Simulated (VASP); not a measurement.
```xyz
1
Lattice="-1.5298 1.5298 1.5936 1.5298 -1.5298 1.5936 1.5298 1.5298 -1.5936" Properties=species:S:1:pos:R:3 pbc="T T T"
W      0.0000     0.0000     0.0000
```

Level of theory: PBE GGA, VASP's PBE PAW potentials (set 64) (plane waves; VASP 6.6.1). Settings: 480 eV cut-off, 14×14×14 Γ-centred mesh, first-order Methfessel-Paxton smearing of 0.10 eV, potentials W_sv.

Unless said otherwise, spin-orbit coupling is left out, though it shifts the bands of the heavy elements here.

Q: Predict the energy per atom (σ→0), pressure, band gap (on the k-mesh) with the smallest direct gap where there is one.

A: 
| Item | Result |
|---|---|
| band gap (on the k-mesh) | none (metal, semimetal or under 0.01 eV) |
| energy per atom (σ→0) | -1237.4 kJ/mol-atom |
| pressure | 29.18 GPa |

Total energies compare only between runs with the same potentials, cut-off and functional.

The compound is W in the bcc structure. This cell was strained or had an atom moved on purpose.
